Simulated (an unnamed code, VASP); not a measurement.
# Cross-check of Ti6O11 (amorphous TiO1.83) between VASP and the unnamed code, part 2 of 2

One calculation is typed for both programs; each brings its own data sets. How far apart do they land? Of the first pair: The structure shown is the start of the unnamed-code relaxation below; VASP solves that cell, so the two are compared at the walk's first step.

VASP 6.6.1 and the unnamed code.

So far: Set-up; the unnamed code: relaxation, PBE.

## (3) VASP: single point, PBE, start cell, pair 1

Level of this step: PBE, no spin polarisation; plane waves and PAW (Ti_sv, O) (VASP).

The same cell, functional, mesh and smearing now go to VASP, with its own data sets.

Lines of VASP's logs that name or quote its potential files are left out.

Contents of INCAR:

```
SYSTEM = Ti6O11
PREC = Accurate
ENCUT = 520
EDIFF = 1E-06
NELM = 120
ISMEAR = -1
SIGMA = 0.1
LREAL = Auto
ALGO = Normal
GGA = PE
NBANDS = 328
LASPH = .TRUE.
LORBIT = 11
LWAVE = .FALSE.
LCHARG = .FALSE.
ISIF = 2
GGA_COMPAT = .FALSE.
NCORE = 2
```

Contents of POSCAR:

```
Ti6O11
1.0
    9.3882900000      0.0000000000      0.0000000000
    0.0000000000      9.3882900000      0.0000000000
    0.0000000000      0.0000000000      9.3882900000
Ti O
24 44
Direct
    0.5397681580      0.3863749415      0.9727543568
    0.5835460984      0.8316423971      0.2314159448
    0.8996206977      0.3505324186      0.9028161678
    0.2303614396      0.0193538972      0.6159694683
    0.2637541022      0.7932221949      0.0054749054
    0.4433821282      0.2926305003      0.5804571440
    0.5799032625      0.9293066149      0.6263227915
    0.6699942162      0.6902747998      0.4713957494
    0.2641056039      0.8105096881      0.3916900735
    0.5764947610      0.7319756846      0.8740569369
    0.8447544761      0.3051354400      0.5230451978
    0.7779904541      0.1346038522      0.1279679260
    0.8996526524      0.9254720508      0.8356260831
    0.1824293881      0.2977965103      0.3632184349
    0.2820534943      0.6204644296      0.6519824164
    0.9777392901      0.5890103523      0.4069218143
    0.9022622863      0.6993499349      0.0646443602
    0.9406611854      0.9393297395      0.5294148349
    0.4085834588      0.1113514815      0.2052556962
    0.4047808493      0.0912519745      0.8555019072
    0.3866838370      0.5683356607      0.1877445200
    0.0903146366      0.0838917417      0.0515429327
    0.6204111718      0.3766500609      0.3458244260
    0.2412260380      0.3503513419      0.8754203375
    0.0133783682      0.3863003806      0.4224091927
    0.4457041698      0.0831354805      0.6351635921
    0.6012916090      0.5379999979      0.8711916654
    0.2450925568      0.7208661002      0.1956053765
    0.6398822363      0.2943347511      0.5489285056
    0.6218384818      0.0239660258      0.1563650036
    0.9517388151      0.0577847510      0.1871586838
    0.5645010966      0.4540549983      0.1665905080
    0.9124132297      0.1274459992      0.4926243224
    0.2069279922      0.1656318669      0.2128715666
    0.0521500721      0.9240766955      0.6968787713
    0.3947896795      0.9348347782      0.2962626847
    0.7744115276      0.9594931558      0.6780468009
    0.4376941914      0.2990533952      0.7925617977
    0.5050227464      0.6604823669      0.3467298092
    0.6360263690      0.8918770085      0.4325388330
    0.4462793544      0.2015809056      0.0267567363
    0.2885829049      0.9889127839      0.0239447226
    0.7691176988      0.5076962897      0.4314204184
    0.4097764343      0.4938599042      0.5827046246
    0.9952291631      0.6198253356      0.2244285168
    0.8735030554      0.7490075402      0.4850297552
    0.4807478252      0.7459185858      0.0620134231
    0.1253050343      0.9418967671      0.4316121466
    0.7600532152      0.2616344404      0.2829056197
    0.1750158975      0.4738669129      0.7499022719
    0.4629490568      0.2371358362      0.3478588753
    0.9035724291      0.5354329702      0.9609737236
    0.7289932458      0.2893604693      0.9915437210
    0.1525304395      0.6513007161      0.4940196777
    0.0443424734      0.8383422327      0.9874535192
    0.3437473704      0.8361799646      0.5785398619
    0.2789858430      0.4511045142      0.3028240500
    0.3180451392      0.7142195224      0.8345396233
    0.2122218210      0.1327930859      0.8037033368
    0.6031023754      0.7228153370      0.6561578307
    0.3371007926      0.4693826032      0.0103746263
    0.8993650601      0.0936379255      0.9309150016
    0.2419503445      0.2132337199      0.5309060542
    0.7704597962      0.7913049128      0.9155341388
    0.7533853343      0.7483258400      0.1946254323
    0.8854967198      0.3412549037      0.7103103973
    0.5269862776      0.9317458238      0.8353704455
    0.0758604602      0.2899036992      0.9911176583
```

Contents of KPOINTS:

```
Automatic mesh
0
Gamma
1 1 1
0 0 0
```

Potentials, in the order of the species: Ti_sv and O (PBE family, release 64).

Run with:

```bash
$ mpirun -np 8 vasp_gam
```

Numbers of over 12 decimals in the logs are rounded to 6 here.

Output:

```text
[banner, memory and clock lines left out]
running    8 mpi-ranks, on    1 nodes
[...]
LDA part: xc-table for (Slater+PW92), standard interpolation
 POSCAR, INCAR and KPOINTS ok, starting setup
[...]
entering main loop
       N       E                     dE             d eps       ncg     rms          rms(c)
DAV:   1     0.113922784720E+05    0.11392E+05   -0.29972E+05   656   0.215E+03
DAV:   2     0.217640630728E+04   -0.92159E+04   -0.88926E+04   656   0.681E+02
DAV:   3    -0.424476641505E+03   -0.26009E+04   -0.24757E+04   816   0.299E+02
DAV:   4    -0.753156093263E+03   -0.32868E+03   -0.32627E+03   896   0.116E+02
[...]
DAV:  27    -0.602748802325E+03   -0.69984E-06   -0.10203E-05   720   0.123E-02    0.569E-03
DAV:  28    -0.602748803429E+03   -0.11047E-05   -0.45430E-06   608   0.738E-03    0.472E-03
DAV:  29    -0.602748804003E+03   -0.57321E-06   -0.13158E-06   456   0.496E-03
   1 F= -.60274880E+03 E0= -.60215882E+03  d E =-.117997E+01
```

From OUTCAR (step 3):

```text
  Total        1.0374211     14.5211088      5.3494501     -3.3962669    -10.5542864      6.0348812
  in kB        2.0086587     28.1158276     10.3576262     -6.5758653    -20.4352506     11.6847606
  external PRESSURE =      13.4940375 kB  Pullay stress =       0.0000000 kB

 POSITION                                       TOTAL-FORCE (eV/Angst)
 -----------------------------------------------------------------------------------
      5.06750      3.62740      9.13250         0.218498      0.498043      0.048737
      5.47850      7.80770      2.17260        -0.065468     -0.132568      0.208968
      8.44590      3.29090      8.47590        -0.249484      0.093773     -0.083862
      2.16270      0.18170      5.78290        -0.568258      0.054950      0.206518
      2.47620      7.44700      0.05140        -0.132205     -0.417503      0.279790
      4.16260      2.74730      5.44950        -0.125293      0.086032     -0.458154
      5.44430      8.72460      5.88010         0.379979     -0.460646     -0.053909
      6.29010      6.48050      4.42560        -0.341100     -0.227141      0.174791
      2.47950      7.60930      3.67730         0.054759      0.095645     -0.160738
      5.41230      6.87200      8.20590        -0.018421      0.206405     -0.026523
      7.93080      2.86470      4.91050        -0.147395     -0.309103      0.072150
      7.30400      1.26370      1.20140         0.361480     -0.014159      0.199065
      8.44620      8.68860      7.84510        -0.025334     -0.161221     -0.205250
      1.71270      2.79580      3.41000         0.331560     -0.034839     -0.244059
[...]
-----------------------------------------------------------------------------------
    total drift:                                0.010399      0.019931      0.003184

  FREE ENERGIE OF THE ION-ELECTRON SYSTEM (eV)
  ---------------------------------------------------
  free  energy   TOTEN  =      -602.7488040027 eV

  energy  without entropy=     -601.5688369471  energy(sigma->0) =     -602.15882047

[... 3 further parts left out ...]
[key lines of the parts left out:]
E-fermi :   5.9913
```

The run ends at a pressure of 1.35 GPa, with forces up to 0.67 eV/Å.

## (4) Comparison

Known differences besides the potentials themselves: the cutoff is 420 eV in the unnamed code and 520 eV in VASP (PREC = Accurate, projectors in real space). Total energies have different zeros and are not compared.

Forces on 10 of the 68 atoms, those with the largest forces and the largest differences (eV/Å; atoms numbered as in POSCAR):

```tsv
atom	unnamed code x, y, z	VASP x, y, z
Ti1	0.235, 0.560, 0.048	0.218, 0.498, 0.049
Ti4	-0.562, 0.058, 0.205	-0.568, 0.055, 0.207
Ti5	-0.103, -0.389, 0.259	-0.132, -0.418, 0.280
Ti7	0.401, -0.479, -0.048	0.380, -0.461, -0.054
Ti16	0.079, 0.099, -0.280	0.062, 0.066, -0.176
Ti18	-0.363, 0.382, 0.174	-0.403, 0.332, 0.137
Ti20	0.449, -0.190, 0.193	0.480, -0.198, 0.217
Ti23	0.087, 0.037, -0.687	0.048, 0.107, -0.660
O31	-0.274, -0.010, -0.329	-0.279, -0.052, -0.236
O50	0.101, 0.005, -0.065	0.040, 0.059, -0.124
```

The forces differ by 32 meV/Å r.m.s., which is 16.5 % of the r.m.s. force of 0.191 eV/Å (both taken over all components).

## (5) the unnamed code: relaxation, PBE

This run makes the geometry at which the two programs are then compared. The cell compared in this pair holds 836.95 Å³, against 827.48 Å³ for the pair before.

The structure compared here is the end of the unnamed-code relaxation.

This is the run of step 2 again, met here at its other cell.

## (6) VASP: single point, PBE, relaxed cell, pair 2

The same cell, functional, mesh and smearing now go to VASP, with its own data sets.

Edit INCAR of step 3 so:

```diff
@@ -2,3 +2,3 @@
 PREC = Accurate
-ENCUT = 520
+ENCUT = 600
 EDIFF = 1E-06
```

Contents of POSCAR:

```
Ti6O11
1.0
    9.1012070000     -0.0177300000      0.0746780000
   -0.0177300000      9.8179650000     -0.2834860000
    0.0746780000     -0.2834860000      9.3753620000
Ti O
24 44
Direct
    0.5385600000      0.3945100000      0.9734400000
    0.5803000000      0.8481200000      0.2396800000
    0.8936500000      0.3542900000      0.9017300000
    0.2337500000      0.0253200000      0.6155800000
    0.2676700000      0.7942300000      0.0064800000
    0.4461700000      0.2823800000      0.5746400000
    0.5715700000      0.9182000000      0.6364200000
    0.6637500000      0.6966500000      0.4623600000
    0.2748200000      0.8077000000      0.3906400000
    0.5687500000      0.7314600000      0.8638400000
    0.8577800000      0.2849000000      0.5218400000
    0.7844400000      0.1306100000      0.1186700000
    0.9076600000      0.9086900000      0.8398600000
    0.2097600000      0.3082400000      0.3714000000
    0.2747000000      0.5981800000      0.6567000000
    0.9776700000      0.5814300000      0.4034200000
    0.8976800000      0.6927400000      0.0622200000
    0.9346200000      0.9309900000      0.5342300000
    0.4024400000      0.1118300000      0.2051600000
    0.4173700000      0.0970800000      0.8636100000
    0.3827700000      0.5737500000      0.1866400000
    0.1016800000      0.1041900000      0.0442100000
    0.6319800000      0.3737000000      0.3364500000
    0.2390300000      0.3536700000      0.8750700000
    0.0192500000      0.3856000000      0.4345500000
    0.4580800000      0.0915800000      0.6490700000
    0.5954400000      0.5415200000      0.8872600000
    0.2366000000      0.7270100000      0.1896900000
    0.6514400000      0.3021000000      0.5392500000
    0.6242700000      0.0307100000      0.1661600000
    0.9566700000      0.0588700000      0.1756800000
    0.5627700000      0.4615800000      0.1780900000
    0.9000300000      0.1093000000      0.4941300000
    0.2019300000      0.1860300000      0.2115900000
    0.0606200000      0.9279100000      0.6979600000
    0.3841800000      0.9482200000      0.2947400000
    0.7767600000      0.9414300000      0.6872200000
    0.4372800000      0.3041800000      0.7978600000
    0.4802800000      0.6897000000      0.3471500000
    0.6385900000      0.8985700000      0.4376500000
    0.4467700000      0.2053600000      0.0353100000
    0.2830300000      0.9860600000      0.0226100000
    0.7565500000      0.5201600000      0.4182500000
    0.4017500000      0.4727000000      0.5781500000
    0.9838700000      0.6064300000      0.2220500000
    0.8778000000      0.7455600000      0.4798800000
    0.4783600000      0.7549300000      0.0608900000
    0.1249200000      0.9337800000      0.4373200000
    0.7771600000      0.2651200000      0.2744700000
    0.1679500000      0.4721100000      0.7523200000
    0.4510700000      0.2516000000      0.3539500000
    0.8965500000      0.5318300000      0.9531100000
    0.7264900000      0.2840000000      0.9877200000
    0.1601200000      0.6526900000      0.4995500000
    0.0441000000      0.8065000000      0.9796500000
    0.3563700000      0.8629300000      0.5733700000
    0.2789400000      0.4657100000      0.2982000000
    0.3283500000      0.7094600000      0.8241200000
    0.2187300000      0.1324800000      0.8185300000
    0.5971000000      0.7146400000      0.6506100000
    0.3286800000      0.4714800000      0.0089400000
    0.9050200000      0.0769400000      0.9297600000
    0.2383500000      0.2018700000      0.5335800000
    0.7695400000      0.7792500000      0.9075500000
    0.7501000000      0.7582000000      0.1885800000
    0.8944000000      0.3244700000      0.7103500000
    0.5205600000      0.9323200000      0.8474300000
    0.0705500000      0.2961000000      0.9873200000
```

KPOINTS is that of step 3.

Run with:

```bash
$ mpirun -np 8 vasp_gam
```

Output:

```text
[... set-up lines as in an earlier step ...]
 entering main loop
       N       E                     dE             d eps       ncg     rms          rms(c)
DAV:   1     0.118636892009E+05    0.11864E+05   -0.32882E+05   656   0.236E+03
DAV:   2     0.230177261045E+04   -0.95619E+04   -0.92365E+04   656   0.723E+02
DAV:   3    -0.410069247421E+03   -0.27118E+04   -0.25773E+04   824   0.311E+02
DAV:   4    -0.750147597757E+03   -0.34008E+03   -0.33712E+03   872   0.120E+02
[...]
DAV:  25    -0.604099472250E+03   -0.33829E-05   -0.23362E-05   944   0.191E-02    0.129E-02
DAV:  26    -0.604099474010E+03   -0.17601E-05   -0.19910E-05   928   0.170E-02    0.649E-03
DAV:  27    -0.604099474708E+03   -0.69758E-06   -0.52168E-06   648   0.791E-03
   1 F= -.60409947E+03 E0= -.60362652E+03  d E =-.945910E+00
```

Parts of OUTCAR (step 6):

```text
  Total        1.7804347      2.1701262      2.0330758     -0.1433216     -0.0979715     -0.3150293
  in kB        3.4082936      4.1542817      3.8919255     -0.2743612     -0.1875473     -0.6030620
  external PRESSURE =       3.8181670 kB  Pullay stress =       0.0000000 kB

 POSITION                                       TOTAL-FORCE (eV/Angst)
 -----------------------------------------------------------------------------------
      4.96725      3.58778      9.05473         0.001528     -0.084352      0.031795
      5.28429      8.24858      2.04999        -0.036661      0.023336     -0.015064
      8.19435      3.20693      8.42034         0.011075     -0.043813      0.031791
      2.17293      0.06994      5.78156        -0.030080      0.019937      0.023446
      2.42252      7.79114     -0.14441        -0.013124     -0.002405     -0.027745
      4.09859      2.60158      5.34073         0.003952     -0.010474      0.013344
      5.23322      8.82431      5.74905        -0.003777      0.003467      0.004830
      6.06310      6.69684      4.18687         0.008900     -0.021699     -0.043296
      2.51605      7.81436      3.45394         0.007697     -0.066434     -0.043195
      5.22785      6.92648      7.93393        -0.015888      0.004704     -0.011142
      7.84075      2.63400      4.87573        -0.000096      0.075071     -0.027439
      7.14590      1.23478      1.13413        -0.019438      0.042894     -0.058942
      8.30741      8.66731      7.68417         0.018059     -0.024343     -0.017443
      1.93134      2.91728      3.41029        -0.029235      0.001910      0.033191
[...]
-----------------------------------------------------------------------------------
    total drift:                               -0.003741      0.008181      0.008256

  FREE ENERGIE OF THE ION-ELECTRON SYSTEM (eV)
  ---------------------------------------------------
  free  energy   TOTEN  =      -604.0994747079 eV

  energy  without entropy=     -603.1535651107  energy(sigma->0) =     -603.62651991

[... 1 part as in an earlier step ...]

[... 2 further parts left out ...]
[key lines of the parts left out:]
E-fermi :   5.8392
```

The run ends at a pressure of 0.38 GPa, with forces up to 0.13 eV/Å.

## (7) Differences

What differs besides the data sets and the points named for the pairs above, as far as they apply: the cutoff is 420 eV in the unnamed code and 600 eV in VASP (PREC = Accurate, projectors in real space). Total energies have different zeros and are not compared.

Both answers:

```tsv
quantity	unnamed code	VASP	difference
pressure (GPa)	-0.01	0.38	-0.39
```

Forces on 7 of the 68 atoms, those with the largest forces and the largest differences (eV/Å; atoms numbered as in POSCAR):

```tsv
atom	unnamed code x, y, z	VASP x, y, z
Ti1	0.004, 0.004, 0.001	0.002, -0.084, 0.032
Ti11	0.001, 0.007, 0.018	0.000, 0.075, -0.027
Ti15	0.003, 0.000, 0.006	-0.008, 0.091, 0.000
Ti16	-0.013, -0.002, 0.005	-0.005, -0.043, 0.127
Ti23	0.011, -0.006, 0.008	-0.048, 0.043, 0.047
O31	-0.013, 0.021, 0.001	0.013, -0.046, 0.088
O45	0.001, 0.001, 0.008	0.015, 0.014, -0.108
```

The forces differ by 31 meV/Å r.m.s., where the r.m.s. force is 0.007 eV/Å in the unnamed code and 0.031 eV/Å in VASP: the atoms lie near their places of rest in the unnamed code, so a percentage would say little (all taken over all components).

## (8) Outcome

* r.m.s. force difference (single point, PBE, start cell, pair 1): 32 meV/Å
* r.m.s. force difference (single point, PBE, relaxed cell, pair 2): 31 meV/Å

In words: The r.m.s. force difference is 32 meV/Å (single point, PBE, start cell, pair 1), beyond the 12 meV/Å picked in this series as the mark of a large difference. What causes the difference of the single point, PBE, start cell, pair 1 pair stays open here. What causes the difference of the single point, PBE, relaxed cell, pair 2 pair stays open here. How closely two codes agree says nothing of how well the functional describes the real material.

[Lines on the potential files, build, host, timing and source positions are cut from VASP's logs without a mark.]

[Logs are printed without paths, hosts, clocks, repeated set-up lines and the standing remarks that a program may print on its own settings, such as how far it seeks lower states.]

[Hosts, paths, dates, database ids (printed as entryN), source tags and the programs' standing remarks are cut or masked in the printed files.]

[VASP runs that did not converge can be left out without a line of their own.]
